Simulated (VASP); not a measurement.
# Cs₇Br₈: saddle point by the improved dimer method

Cs₇Br₈, defect, 15 atoms in the cell. PBE, improved dimer method; PAW potentials Cs_sv, Br (PBE set).

Path: a Cs atom hops into a neighbouring Cs vacancy; Charge of the cell: -1; Atoms free in the vibrations (from 0): 0, 7, 9, 11, 13.

## Input

INCAR.step1:
```
SYSTEM = Cs7Br8
  PREC = Accurate
  ENCUT = 250
  EDIFF = 1E-7
  ISMEAR = 0
  SIGMA = 0.05
  LREAL = .False.
  LASPH = .True.
  NELM = 100
  ALGO = Normal
  LWAVE = .False.
  LCHARG = .False.
  ISYM = 0
  NELECT = 120.0
  KPAR = 4
  IBRION = 2
  NSW = 100
  ISIF = 2
  EDIFFG = -0.005
  POTIM = 0.5
```

INCAR.step2, as INCAR.step1 but for:
```
- EDIFF = 1E-7
- EDIFFG = -0.005
+ EDIFF = 1E-6
+ EDIFFG = -0.02
```

INCAR.step3, as INCAR.step2 but for:
```
- IBRION = 2
- NSW = 100
- ISIF = 2
- POTIM = 0.5
+ IBRION = 44
+ NSW = 600
```

INCAR.step4, as INCAR.step3 but for:
```
- EDIFF = 1E-6
- IBRION = 44
- NSW = 600
- EDIFFG = -0.02
+ EDIFF = 1E-7
+ IBRION = 5
+ NFREE = 2
+ POTIM = 0.015
+ NSW = 1
```

KPOINTS:
```
k-points
0
Gamma
  2 2 2
```

POSCAR.step1:
```
Cs7Br8
1.0
    8.6512444400      0.0000000000      0.0000000000
    0.0000000000      8.6512444400      0.0000000000
    0.0000000000      0.0000000000      8.6512444400
Cs Br
7 8
Direct
    0.0000000000      0.0000000000      0.5000000000
    0.0000000000      0.5000000000      0.0000000000
    0.0000000000      0.5000000000      0.5000000000
    0.5000000000      0.0000000000      0.0000000000
    0.5000000000      0.0000000000      0.5000000000
    0.5000000000      0.5000000000      0.0000000000
    0.5000000000      0.5000000000      0.5000000000
    0.2500000000      0.2500000000      0.2500000000
    0.2500000000      0.2500000000      0.7500000000
    0.2500000000      0.7500000000      0.2500000000
    0.2500000000      0.7500000000      0.7500000000
    0.7500000000      0.2500000000      0.2500000000
    0.7500000000      0.2500000000      0.7500000000
    0.7500000000      0.7500000000      0.2500000000
    0.7500000000      0.7500000000      0.7500000000
```

POSCAR.step2:
```
Cs7Br8
1.0
    8.6512444400      0.0000000000      0.0000000000
    0.0000000000      8.6512444400      0.0000000000
    0.0000000000      0.0000000000      8.6512444400
Cs Br
7 8
Direct
    0.0000000000      0.0000000000      0.0000000000
    0.0000000000      0.5000000000      0.0000000000
    0.0000000000      0.5000000000      0.5000000000
    0.5000000000      0.0000000000      0.0000000000
    0.5000000000      0.0000000000      0.5000000000
    0.5000000000      0.5000000000      0.0000000000
    0.5000000000      0.5000000000      0.5000000000
    0.2500000000      0.2500000000      0.2500000000
    0.2500000000      0.2500000000      0.7500000000
    0.2500000000      0.7500000000      0.2500000000
    0.2500000000      0.7500000000      0.7500000000
    0.7500000000      0.2500000000      0.2500000000
    0.7500000000      0.2500000000      0.7500000000
    0.7500000000      0.7500000000      0.2500000000
    0.7500000000      0.7500000000      0.7500000000
```

POSCAR.step3:
```
Cs7Br8                                  
1.0
    8.6512444400      0.0000000000      0.0000000000
    0.0000000000      8.6512444400      0.0000000000
    0.0000000000      0.0000000000      8.6512444400
Cs Br
7 8
Direct
    0.0047183559     -0.0059082947      0.2676333798
   -0.0013126281      0.4989534085      1.0161683245
   -0.0046698975      0.4994638143      0.5146665828
    0.5076821005      1.0005219377      0.0158515064
    0.4993496645      0.9984554167      0.5142274504
    0.4990964447      0.5011141672      0.0161152737
    0.5022142892      0.4995381597      0.5167227729
    0.2584525491      0.2561392538      0.2654946394
    0.2544561272      0.2561282507      0.7711438559
    0.2542561834      0.7445576679      0.2689793503
    0.2528292753      0.7444472446      0.7687103566
    0.7464629037      0.2550902443      0.2682123544
    0.7385824444      0.2572402222      0.7644521868
    0.7412638278      0.7457605489      0.2682828026
    0.7440927932      0.7426325638      0.7667307088

    0.0000000792     -0.0000006718     -0.9645187892
   -0.0000005372     -0.0000003793      0.0688949372
   -0.0000005937      0.0000003038      0.0688946910
    0.0000000224     -0.0000001235      0.0688942666
    0.0000001192     -0.0000007588      0.0688942765
   -0.0000000793     -0.0000000219      0.0688945087
    0.0000007061      0.0000004979      0.0688940922
    0.0000161690      0.0000169367      0.0487259764
    0.0000158233      0.0000149678      0.0890610008
    0.0000184352     -0.0000177954      0.0487240172
    0.0000147047     -0.0000139748      0.0890603113
   -0.0000154084      0.0000150559      0.0487282808
   -0.0000182311      0.0000169486      0.0890627445
   -0.0000148448     -0.0000145502      0.0487286396
   -0.0000163646     -0.0000164350      0.0890610464
```

POSCAR.step4:
```
Cs7Br8
1.0
    8.6512444400      0.0000000000      0.0000000000
    0.0000000000      8.6512444400      0.0000000000
    0.0000000000      0.0000000000      8.6512444400
Cs Br
7 8
Selective dynamics
Direct
    0.0004746391      0.9993258499      0.2673569093  T T T
    0.9995157048      0.4994253473      0.0075476429  F F F
    0.9996563967      0.4994819789      0.5260663588  F F F
    0.5012253557      0.9999316768      0.0073363549  F F F
    0.4989585297      0.9994584386      0.5259887440  F F F
    0.4996608622      0.4999399963      0.0018700120  F F F
    0.4993768909      0.4995036602      0.5322961780  F F F
    0.2739435446      0.2718138628      0.2668601766  T T T
    0.2522892010      0.2527615313      0.7672234303  F F F
    0.2725046807      0.7257095300      0.2671046579  T T T
    0.2526849166      0.7469499845      0.7673254072  F F F
    0.7278274653      0.2732432406      0.2665866300  T T T
    0.7461787231      0.2528736075      0.7662947391  F F F
    0.7264581786      0.7272270688      0.2670321175  T T T
    0.7467193444      0.7464888320      0.7665021869  F F F
```

POSCAR.step5:
```
Cs7Br8
1.0
    8.6512444400      0.0000000000      0.0000000000
    0.0000000000      8.6512444400      0.0000000000
    0.0000000000      0.0000000000      8.6512444400
Cs Br
7 8
Selective dynamics
Direct
    0.0000001274      0.0000000699      0.5000000753  T T T
    0.0000000752      0.4999999376      0.9999999035  F F F
    0.0000000625      0.4999999235      0.5000000074  F F F
    0.4999999644      0.9999999927      0.0000000427  F F F
    0.4999999176      0.9999999939      0.5000000738  F F F
    0.4999999200      0.5000000082      0.0000000272  F F F
    0.4999999660      0.4999999430      0.5000000540  F F F
    0.2548749994      0.2548749782      0.2548750001  T T T
    0.2548749875      0.2548750404      0.7451249589  F F F
    0.2548750335      0.7451250334      0.2548750392  T T T
    0.2548750415      0.7451250260      0.7451249158  F F F
    0.7451249745      0.2548750331      0.2548750153  T T T
    0.7451250178      0.2548750587      0.7451249290  F F F
    0.7451249446      0.7451249798      0.2548750042  T T T
    0.7451249682      0.7451249814      0.7451249536  F F F
```

Commands (each step's output is kept before the next begins):
```
cat potpaw_PBE.64/Cs_sv/POTCAR potpaw_PBE.64/Br/POTCAR > POTCAR
cp INCAR.step1 INCAR
cp POSCAR.step1 POSCAR
mpirun -np 8 vasp_std > vasp.out
cp INCAR.step2 INCAR
cp POSCAR.step2 POSCAR
mpirun -np 8 vasp_std > vasp.out
# the block under the positions in POSCAR is the starting axis: the straight line between the two relaxed ends
cp INCAR.step3 INCAR
cp POSCAR.step3 POSCAR
mpirun -np 8 vasp_std > vasp.out
# POSCAR: the saddle point
cp INCAR.step4 INCAR
cp POSCAR.step4 POSCAR
mpirun -np 8 vasp_std > vasp.out
# POSCAR: the relaxed minimum
cp POSCAR.step5 POSCAR
mpirun -np 8 vasp_std > vasp.out
```

## Result

- Barrier (eV): 0.530
- Barrier with zero-point energies (eV): 0.536
- Imaginary frequency (cm⁻¹): 36
- Imaginary modes at the saddle: 1
- Attempt frequency (THz): 0.3
- Force evaluations of the dimer: 36
- Largest force left (eV/Å): 0.0198

Vibrations (cm⁻¹; a negative value is imaginary):

| Mode | Minimum | Saddle |
|---|---|---|
| 1 | 83 | 120 |
| 2 | 80 | 120 |
| 3 | 74 | 115 |
| 4 | 74 | 93 |
| 5 | 72 | 79 |
| 6 | 64 | 68 |
| 7 | 64 | 61 |
| 8 | 62 | 61 |
| 9 | 54 | 59 |
| 10 | 54 | 59 |
| 11 | 49 | 58 |
| 12 | 49 | 42 |
| 13 | 47 | 42 |
| 14 | 47 | 30 |
| 15 | 35 | -36 |

Harmonic rate, classical:

| Temperature (K) | Jumps per second |
|---|---|
| 300 | 4.1e+02 |
| 600 | 1.2e+07 |
| 900 | 3.5e+08 |

The cell is CsBr (16 atoms) with one Cs atom missing.

Limits: the cell holds 15 atoms, so the vacancy or interstitial meets its own images and the barrier isn't that of a lone defect; the cell is charged against a uniform background; the barrier compares two equally charged cells; the attempt frequency counts five atoms alone, the hopping one and four around it, while all others are held.

VASP 6.6.1 took 944 s on 8 cores (Intel Xeon 6975P-C (Granite Rapids)), a shared host.
